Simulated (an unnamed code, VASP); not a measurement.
## Cross-check of Al19In5Ga32N56 (GaN/AlInN (0001) stack, 5 of 24 barrier cations In) between VASP and the unnamed code

One calculation is typed for both programs; each brings its own data sets. How far apart do they land? The structure shown is the start of the unnamed-code relaxation below; VASP solves that cell, so the two are compared at the walk's first step.

Calculated with the unnamed code; plane waves, with VASP 6.6.1 beside it; PBE.

## 1. The starting structure

The cell holds 112 atoms: 32 Ga, 56 N, 19 Al and 5 In. Cell: a = 6.440 Å, b = 6.440 Å, c = 35.960 Å, α = 90.0°, β = 90.0°, γ = 120.0°. It derives from GaN (wurtzite GaN). Wurtzite (0001) bilayers, 2 x 2 surface cells at the lattice constant of GaN (3.22 A): 8 of GaN and 6 of AlN with 5 of 24 Al given to In at random, periodic; (so at first; earlier steps may have moved the atoms), displaced by a Gaussian of 0.015 A. Lattice constants are starting values near those of PBE. The structure's axis is c.

## 2. The unnamed code: relaxation, PBE

The unnamed code runs on its default PAW (the set named soft_2) files.

The two programs are compared at the cell with which this relaxation starts, whose forces are those of its first step.

The input, input.yaml:

```yaml
crystal:
  lattice:
    - [6.44, 0.0, 0.0]
    - [-3.22, 5.5772, 0.0]
    - [0.0, 0.0, 35.96]
  atoms:
    - { symbol: Ga, position: [0.16963, 0.33169, 0.01758] }
    - { symbol: "N", position: [0.16533, 0.33566, 0.0719] }
    - { symbol: Ga, position: [0.00304, 0.99795, 0.09079] }
    - { symbol: "N", position: [0.00139, 0.00393, 0.14486] }
    - { symbol: Ga, position: [0.1654, 0.3323, 0.16399] }
    - { symbol: "N", position: [0.16387, 0.33287, 0.21821] }
    - { symbol: Ga, position: [0.00088, 0.00157, 0.23591] }
    - { symbol: "N", position: [0.00388, 0.00242, 0.29164] }
    - { symbol: Ga, position: [0.16785, 0.33149, 0.30918] }
    - { symbol: "N", position: [0.16413, 0.33261, 0.36451] }
    - { symbol: Ga, position: [0.99786, 0.99893, 0.3818] }
    - { symbol: "N", position: [0.99713, 0.99819, 0.43715] }
    - { symbol: Ga, position: [0.16438, 0.33396, 0.45564] }
    - { symbol: "N", position: [0.16814, 0.33282, 0.50964] }
    - { symbol: Ga, position: [0.00054, 0.00455, 0.52783] }
    - { symbol: "N", position: [0.99877, 0.00051, 0.58375] }
    - { symbol: Al, position: [0.16778, 0.33499, 0.59912] }
    - { symbol: "N", position: [0.16431, 0.33026, 0.65225] }
    - { symbol: Al, position: [0.0003, 0.00158, 0.66887] }
    - { symbol: "N", position: [0.00255, 0.00077, 0.72228] }
    - { symbol: Al, position: [0.16659, 0.3367, 0.73826] }
    - { symbol: "N", position: [0.16663, 0.33465, 0.7914] }
    - { symbol: Al, position: [0.00468, 0.00409, 0.80848] }
    - { symbol: "N", position: [0.99481, 0.99612, 0.86075] }
    - { symbol: Al, position: [0.16822, 0.33569, 0.87722] }
    - { symbol: "N", position: [0.16154, 0.33251, 0.93082] }
    - { symbol: In, position: [0.00156, 0.00205, 0.94651] }
    - { symbol: "N", position: [0.99978, 0.0005, 0.00017] }
    - { symbol: Ga, position: [0.16729, 0.83365, 0.01752] }
    - { symbol: "N", position: [0.16771, 0.83366, 0.07333] }
    - { symbol: Ga, position: [0.00304, 0.5005, 0.0905] }
    - { symbol: "N", position: [0.99908, 0.50114, 0.14575] }
    - { symbol: Ga, position: [0.16592, 0.83345, 0.16326] }
    - { symbol: "N", position: [0.16769, 0.83213, 0.21909] }
    - { symbol: Ga, position: [0.00174, 0.5016, 0.23592] }
    - { symbol: "N", position: [0.00139, 0.50199, 0.29104] }
    - { symbol: Ga, position: [0.16609, 0.83342, 0.30866] }
    - { symbol: "N", position: [0.16854, 0.83561, 0.36394] }
    - { symbol: Ga, position: [0.99905, 0.49647, 0.38208] }
    - { symbol: "N", position: [0.99774, 0.50302, 0.43732] }
    - { symbol: Ga, position: [0.16557, 0.83125, 0.45548] }
    - { symbol: "N", position: [0.16875, 0.82834, 0.51053] }
    - { symbol: Ga, position: [0.00425, 0.50091, 0.52731] }
    - { symbol: "N", position: [0.00177, 0.49951, 0.58262] }
    - { symbol: Al, position: [0.16454, 0.83481, 0.59933] }
    - { symbol: "N", position: [0.16591, 0.83473, 0.65191] }
    - { symbol: Al, position: [0.00193, 0.50013, 0.66844] }
    - { symbol: "N", position: [0.00093, 0.50234, 0.72223] }
    - { symbol: Al, position: [0.16809, 0.8337, 0.73807] }
    - { symbol: "N", position: [0.16842, 0.83396, 0.79172] }
    - { symbol: Al, position: [0.996, 0.49345, 0.808] }
    - { symbol: "N", position: [0.00569, 0.50119, 0.86091] }
    - { symbol: Al, position: [0.16619, 0.83301, 0.87709] }
    - { symbol: "N", position: [0.16336, 0.83194, 0.93006] }
    - { symbol: In, position: [0.00018, 0.4992, 0.94681] }
    - { symbol: "N", position: [0.00092, 0.50265, 9.0e-05] }
    - { symbol: Ga, position: [0.66922, 0.32823, 0.01753] }
    - { symbol: "N", position: [0.67217, 0.34013, 0.07276] }
    - { symbol: Ga, position: [0.4998, 0.99939, 0.09121] }
    - { symbol: "N", position: [0.50025, 0.00183, 0.14558] }
    - { symbol: Ga, position: [0.66412, 0.33418, 0.16372] }
    - { symbol: "N", position: [0.66953, 0.33304, 0.21832] }
    - { symbol: Ga, position: [0.50163, 0.00065, 0.23649] }
    - { symbol: "N", position: [0.50139, 0.00312, 0.29159] }
    - { symbol: Ga, position: [0.6726, 0.33632, 0.30951] }
    - { symbol: "N", position: [0.66369, 0.33495, 0.36447] }
    - { symbol: Ga, position: [0.50329, 0.00281, 0.38192] }
    - { symbol: "N", position: [0.50116, 0.99849, 0.43797] }
    - { symbol: Ga, position: [0.6612, 0.3286, 0.45426] }
    - { symbol: "N", position: [0.66309, 0.33032, 0.51083] }
    - { symbol: Ga, position: [0.49743, 0.99639, 0.52827] }
    - { symbol: "N", position: [0.49697, 0.99667, 0.58324] }
    - { symbol: Al, position: [0.66753, 0.33216, 0.59959] }
    - { symbol: "N", position: [0.66914, 0.33768, 0.6526] }
    - { symbol: Al, position: [0.50378, 0.00029, 0.66801] }
    - { symbol: "N", position: [0.50497, 0.99853, 0.72183] }
    - { symbol: Al, position: [0.66476, 0.33279, 0.73814] }
    - { symbol: "N", position: [0.66803, 0.33511, 0.79218] }
    - { symbol: Al, position: [0.49806, 0.99668, 0.80707] }
    - { symbol: "N", position: [0.4962, 0.9955, 0.8613] }
    - { symbol: Al, position: [0.66509, 0.3325, 0.87708] }
    - { symbol: "N", position: [0.66226, 0.33102, 0.93076] }
    - { symbol: In, position: [0.50084, 0.99881, 0.94736] }
    - { symbol: "N", position: [0.49649, 0.99907, 0.9999] }
    - { symbol: Ga, position: [0.66277, 0.83854, 0.01795] }
    - { symbol: "N", position: [0.66699, 0.83885, 0.0731] }
    - { symbol: Ga, position: [0.50018, 0.49837, 0.0907] }
    - { symbol: "N", position: [0.49752, 0.50214, 0.14556] }
    - { symbol: Ga, position: [0.6686, 0.83657, 0.16363] }
    - { symbol: "N", position: [0.66765, 0.83408, 0.21827] }
    - { symbol: Ga, position: [0.50402, 0.50415, 0.23669] }
    - { symbol: "N", position: [0.50088, 0.49764, 0.29107] }
    - { symbol: Ga, position: [0.66497, 0.83665, 0.30913] }
    - { symbol: "N", position: [0.66888, 0.83123, 0.36411] }
    - { symbol: Ga, position: [0.50146, 0.50248, 0.38212] }
    - { symbol: "N", position: [0.50051, 0.50004, 0.43723] }
    - { symbol: Ga, position: [0.66418, 0.83355, 0.45487] }
    - { symbol: "N", position: [0.6672, 0.83466, 0.50973] }
    - { symbol: Ga, position: [0.4994, 0.4992, 0.52798] }
    - { symbol: "N", position: [0.50054, 0.49743, 0.58311] }
    - { symbol: Al, position: [0.6695, 0.82938, 0.59865] }
    - { symbol: "N", position: [0.66424, 0.83258, 0.65307] }
    - { symbol: In, position: [0.4991, 0.49813, 0.66878] }
    - { symbol: "N", position: [0.50011, 0.50302, 0.72204] }
    - { symbol: In, position: [0.66901, 0.83155, 0.73931] }
    - { symbol: "N", position: [0.66947, 0.83509, 0.79141] }
    - { symbol: Al, position: [0.49714, 0.49767, 0.80751] }
    - { symbol: "N", position: [0.49852, 0.50076, 0.86061] }
    - { symbol: Al, position: [0.6694, 0.8359, 0.87679] }
    - { symbol: "N", position: [0.66912, 0.83269, 0.93096] }
    - { symbol: Al, position: [0.50253, 0.50302, 0.94619] }
    - { symbol: "N", position: [0.5017, 0.5039, 0.99974] }
kpoints:
  mp_grid: { grid: [3, 3, 1] }
hamiltonian:
  xc: pbe
scf:
  occupations: { method: fermi_dirac, width: 0.025 }
output:
  forces: true
relax:
  f_tol: 0.04
  max_steps: 150
  cell: { fix: [a, b, alpha, beta, gamma] }
```

Run with:

```sh
$ dft run input.yaml --threads 6 --pin off --max-ram 102400MiB --backend cuda --events-out ev --progress --plain --runs-dir out
```

Numbers of over 12 decimals in the logs are rounded to 6 here.

The program printed:

```text
Engine: dft, x86_64-unknown-linux-gnu
Pseudopotentials: kind: paw
Pseudopotential: Ga, paw, valence charge 13, recommended cutoff 420 eV (normal), Ga.paw
Pseudopotential: N, paw, valence charge 5, recommended cutoff 420 eV (normal), N.paw
Pseudopotential: Al, paw, valence charge 3, recommended cutoff 420 eV (normal), Al.paw
Pseudopotential: In, paw, valence charge 13, recommended cutoff 420 eV (normal), In.paw
Functional definition: PBE
  parameter kappa = 0.804
  parameter beta = 0.066725
  exchange = pbe_x(kappa = kappa, mu = beta*pi^2/3)
  correlation = pbe_c(beta = beta)
device memory: the entry about to start is reckoned to put 26.9 GiB on a device that reports 78.6 GiB free
GPU FFT provider: cuFFT
GPU libraries: cuBLAS 13.8.2, cuFFT 12.4.0, cuSOLVER 12.3.4
Crystal: 112 atoms, lattice volume = 1291.581 Å³
Basis set: ecut = 420 eV, 25309 PW (Γ), exchange–correlation on 90×90×486 points (8 copies of the dense FFT grid, shifted against one another)
Bands: 521, of which v1, the nominal top of the filled ones, is band 409 counted from 1 (408 counted from 0)
Symmetry: 1 space group operations
Space group: P1 (ITA 1), of the structure as read, at distance tolerance 1.1e-4 Å
k-points: 5 of 9 (time reversal used)
Non-local potential: Ga, projectors of the file, l = 0: 2, l = 1: 2, l = 2: 3, l = 3: 1
Non-local potential: N, projectors of the file, l = 0: 2, l = 1: 2, l = 2: 1
Non-local potential: Al, projectors of the file, l = 0: 2, l = 1: 2, l = 2: 1
Non-local potential: In, projectors of the file, l = 0: 2, l = 1: 2, l = 2: 2, l = 3: 2
PAW form: soft (Blöchl's): semilocal exchange-correlation on the pseudo side does not see the compensation charge
PAW one-centre angular grid: Ga, 590 points (default); XC on 64 Gauss nodes
PAW one-centre angular grid: N, 110 points (default); XC on 64 Gauss nodes
PAW one-centre angular grid: Al, 110 points (default); XC on 64 Gauss nodes
PAW one-centre angular grid: In, 590 points (default); XC on 64 Gauss nodes
Initial density: superposition of atomic densities (neutral atoms: chi_scale 0, normalization atom), corrected by the library's trained network
Initial wavefunctions: pseudopotential atomic-orbital guess
GPU buffer pool allocated for 492075 grid points (all kernels)
GPU transforms: local potential and band sums: pruned to the plane-wave sphere, on 45×45×243
Functional: x = pbe(κ = 0.804, μ = 0.219515), c = pbe(β = 0.066725)
SCF iter   1: F=—  HF=-180830.149185 eV  |F-HF|=—  |Δ(HF+E_count)|=         —  Δρ=1.54e-3  dr2=9.07e-2  ethr=1.77e-3  ⟨swp⟩=6.0  Hψ=10274  notcnv=0  defer=104
preconditioner: auto → Resta (q_TF=auto, 2.528 Å⁻¹)  ε∞=4.5  [insulator: Δε(μ)=1.373 eV  Ē_g=15.767 eV  σ=0.025 eV  W_gap=1.00  n_scr=370 (ndim 8)  ℏωp=29.6 eV  f_vac=0.001  D(μ)=0.00/eV (n_scr^D=0)  ε∞_Penn≈4.5]
SCF iter   2: F=—  HF=-180830.149100 eV  |F-HF|=—  |Δ(HF+E_count)|=   8.55e-5  Δρ=8.37e-4  dr2=4.42e-2  ethr=1.11e-5  ⟨swp⟩=2.0  Hψ=5062  notcnv=0  defer=481
SCF iter   3: F=—  HF=-180830.145958 eV  |F-HF|=—  |Δ(HF+E_count)|=   3.14e-3  Δρ=3.22e-4  dr2=9.99e-3  ethr=5.41e-6  ⟨swp⟩=2.2  Hψ=2779  notcnv=0  defer=481
SCF iter   4: F=—  HF=-180830.143562 eV  |F-HF|=—  |Δ(HF+E_count)|=   2.40e-3  Δρ=2.00e-4  dr2=4.54e-3  ethr=1.22e-6  ⟨swp⟩=2.0  Hψ=4012  notcnv=0  defer=481
SCF iter   5: F=—  HF=-180830.142906 eV  |F-HF|=—  |Δ(HF+E_count)|=   6.56e-4  Δρ=9.18e-5  dr2=1.73e-3  ethr=5.55e-7  ⟨swp⟩=2.0  Hψ=3893  notcnv=0  defer=481
SCF iter   6: F=—  HF=-180830.142573 eV  |F-HF|=—  |Δ(HF+E_count)|=   3.33e-4  Δρ=5.00e-5  dr2=4.39e-4  ethr=2.11e-7  ⟨swp⟩=2.0  Hψ=2516  notcnv=0  defer=481
SCF iter   7: F=—  HF=-180830.142494 eV  |F-HF|=—  |Δ(HF+E_count)|=   7.85e-5  Δρ=2.78e-5  dr2=3.26e-5  ethr=5.37e-8  ⟨swp⟩=2.0  Hψ=2696  notcnv=0  defer=481
SCF iter   8: F=—  HF=-180830.144125 eV  |F-HF|=—  |Δ(HF+E_count)|=   1.63e-3  Δρ=1.46e-5  dr2=2.99e-6  ethr=3.98e-9  ⟨swp⟩=2.0  Hψ=4644  notcnv=0  defer=520
SCF iter   9: F=—  HF=-180830.144125 eV  |F-HF|=—  |Δ(HF+E_count)|=   7.52e-7  Δρ=6.52e-6  dr2=6.80e-7  ethr=3.66e-10  ⟨swp⟩=2.0  Hψ=4130  notcnv=0  defer=520
SCF iter  10: F=—  HF=-180830.144125 eV  |F-HF|=—  |Δ(HF+E_count)|=   1.85e-7  Δρ=2.08e-6  dr2=1.41e-7  ethr=8.31e-11  ⟨swp⟩=2.0  Hψ=4125  notcnv=0  defer=520
SCF iter  11: F=-180830.144124 eV  HF=-180830.144125 eV  |F-HF|=4.47e-8  |Δ(HF+E_count)|=   1.40e-8  Δρ=7.09e-7  dr2=5.04e-8  ethr=1.22e-11  ⟨swp⟩=3.8  Hψ=6718  notcnv=0
SCF 1 converged in 11 iterations: F = -180830.144124 eV  dr2 = 5.04e-8
  greatest PAW one-centre occupation: 0.995 electrons in one spin orbital (limit 2), on the Ga atom at site 0 (counted from 0), in its partial waves of l = 2
[...]
- { symbol: Ga, position: [0.000305839, 0.0001134, 0.238939] }
    - { symbol: N, position: [0.000395727, 0.000394872, 0.293013] }
    - { symbol: Ga, position: [0.167016, 0.333813, 0.310558] }
    - { symbol: N, position: [0.167145, 0.334065, 0.364631] }
    - { symbol: Ga, position: [1.000386, 1.000819, 0.382200] }
    - { symbol: N, position: [1.000427, 1.001121, 0.436270] }
    - { symbol: Ga, position: [0.167642, 0.334385, 0.453889] }
    - { symbol: N, position: [0.168040, 0.334655, 0.508013] }
    - { symbol: Ga, position: [0.000996907, 0.000655034, 0.525459] }
    - { symbol: N, position: [1.001346, 0.000544522, 0.579576] }
    - { symbol: Al, position: [0.162896, 0.333373, 0.594965] }
    - { symbol: N, position: [0.140149, 0.322725, 0.646552] }
    - { symbol: Al, position: [0.0041776, 0.00467258, 0.664356] }
    - { symbol: N, position: [0.028608, 0.015919, 0.716581] }
    - { symbol: Al, position: [0.164211, 0.331239, 0.736640] }
    - { symbol: N, position: [0.162431, 0.329667, 0.789212] }
    - { symbol: Al, position: [0.00237953, 0.000731615, 0.806958] }
    - { symbol: N, position: [1.001592, 1.000841, 0.858897] }
    - { symbol: Al, position: [0.169860, 0.334115, 0.874439] }
    - { symbol: N, position: [0.192409, 0.345620, 0.926396] }
    - { symbol: In, position: [-0.00178812, -0.00133574, 0.948619] }
    - { symbol: N, position: [0.999939, -0.000867124, 0.00801007] }
    - { symbol: Ga, position: [0.166592, 0.832999, 0.025146] }
    - { symbol: N, position: [0.166629, 0.833069, 0.078842] }
    - { symbol: Ga, position: [-0.000493895, 0.498824, 0.095465] }
    - { symbol: N, position: [0.999747, 0.499297, 0.149627] }
    - { symbol: Ga, position: [0.166718, 0.833239, 0.167076] }
    - { symbol: N, position: [0.166855, 0.833499, 0.221239] }
    - { symbol: Ga, position: [0.000296257, 0.500382, 0.238939] }
    - { symbol: N, position: [0.000384092, 0.500545, 0.293011] }
    - { symbol: Ga, position: [0.167006, 0.833787, 0.310612] }
    - { symbol: N, position: [0.167127, 0.834018, 0.364693] }
    - { symbol: Ga, position: [1.000396, 0.500559, 0.382227] }
    - { symbol: N, position: [1.000456, 0.500669, 0.436318] }
    - { symbol: Ga, position: [0.167377, 0.834509, 0.453656] }
    - { symbol: N, position: [0.167581, 0.83491384821, 0.507578] }
    - { symbol: Ga, position: [0.00124943, 0.502250, 0.525214] }
    - { symbol: N, position: [0.0016918, 0.503139, 0.579106] }
    - { symbol: Al, position: [0.166964, 0.833686, 0.595625] }
    - { symbol: N, position: [0.166583, 0.832926, 0.648263] }
    - { symbol: Al, position: [-0.000263856, 0.499237, 0.665249] }
    - { symbol: N, position: [0.000542658, 0.500864, 0.718847] }
    - { symbol: Al, position: [0.168681, 0.837135, 0.735205] }
    - { symbol: N, position: [0.166752, 0.833289, 0.788652] }
    - { symbol: Al, position: [0.999164, 0.498113, 0.805566] }
    - { symbol: N, position: [-0.0011817, 0.497434, 0.858029] }
    - { symbol: Al, position: [0.165921, 0.831636, 0.873745] }
    - { symbol: N, position: [0.165540, 0.830878, 0.924337] }
    - { symbol: In, position: [-0.00116589, 0.497474, 0.949092] }
[...]
- { symbol: Ga, position: [0.663557, 0.335215, 0.023661] }
[...]
- { symbol: Ga, position: [0.500746, 1.000071, 0.095509] }
[...]
- { symbol: Ga, position: [0.666955, 0.333076, 0.167376] }
[...]
- { symbol: Ga, position: [0.500019, 0.000113406, 0.238939] }
[...]
- { symbol: Ga, position: [0.667019, 0.333812, 0.310558] }
[...]
- { symbol: Ga, position: [0.500670, 0.000818504, 0.382200] }
[...]
- { symbol: Ga, position: [0.666987, 0.334384, 0.453889] }
[...]
- { symbol: Ga, position: [0.499907, 1.000655, 0.525459] }
[...]
- { symbol: Al, position: [0.670721, 0.333373, 0.594964] }
[...]
- { symbol: Al, position: [0.500733, 0.00467234, 0.664355] }
[...]
- { symbol: Al, position: [0.667246, 0.331238, 0.736641] }
[...]
- { symbol: Al, position: [0.498564, 1.000729, 0.806957] }
[...]
- { symbol: Al, position: [0.664456, 0.334115, 0.874439] }
[...]
- { symbol: In, position: [0.500653, 0.998665, 0.948619] }
[...]
- { symbol: Ga, position: [0.663887, 0.827590, 0.023654] }
[...]
- { symbol: Ga, position: [0.499933, 0.499678, 0.096186] }
[...]
- { symbol: Ga, position: [0.666934, 0.833669, 0.167387] }
[...]
- { symbol: Ga, position: [0.500201, 0.500191, 0.238933] }
[...]
- { symbol: Ga, position: [0.667007, 0.833788, 0.310552] }
[...]
- { symbol: Ga, position: [0.500492, 0.500747, 0.382185] }
[...]
- { symbol: Ga, position: [0.667160, 0.834076, 0.453882] }
    - { symbol: N, position: [0.667194, 0.834140, 0.508003] }
    - { symbol: Ga, position: [0.500907, 0.501568, 0.526022] }
    - { symbol: N, position: [0.501119, 0.501992, 0.580731] }
    - { symbol: Al, position: [0.669776, 0.839306, 0.595528] }
    - { symbol: N, position: [0.680855, 0.861467, 0.647634] }
    - { symbol: In, position: [0.499109, 0.497981, 0.665134] }
    - { symbol: N, position: [0.487947, 0.475674, 0.723306] }
    - { symbol: In, position: [0.671555, 0.842885, 0.736763] }
    - { symbol: N, position: [0.666779, 0.833343, 0.795044] }
    - { symbol: Al, position: [0.497176, 0.494143, 0.805641] }
    - { symbol: N, position: [0.497702, 0.495203, 0.857514] }
    - { symbol: Al, position: [0.664024, 0.827844, 0.873513] }
    - { symbol: N, position: [0.652638, 0.805075, 0.925805] }
    - { symbol: Al, position: [0.499684, 0.499177, 0.946207] }
    - { symbol: N, position: [0.499887, 0.499590, 1.001376] }
```

The job ended after 46 s (1 × NVIDIA H100 80GB HBM3 with 6 threads of AMD EPYC 7R13 (Zen 3), shared host; peak memory 1.6 GiB).

[end of part 1 of 2]

[Lines on the potential files, build, host, timing and source positions are cut from VASP's logs without a mark.]

[Logs are printed without paths, hosts, clocks, repeated set-up lines and the standing remarks that a program may print on its own settings, such as how far it seeks lower states.]

[Hosts, paths, dates, database ids (printed as entryN), source tags and the programs' standing remarks are cut or masked in the printed files.]

[VASP runs that did not converge can be left out without a line of their own.]
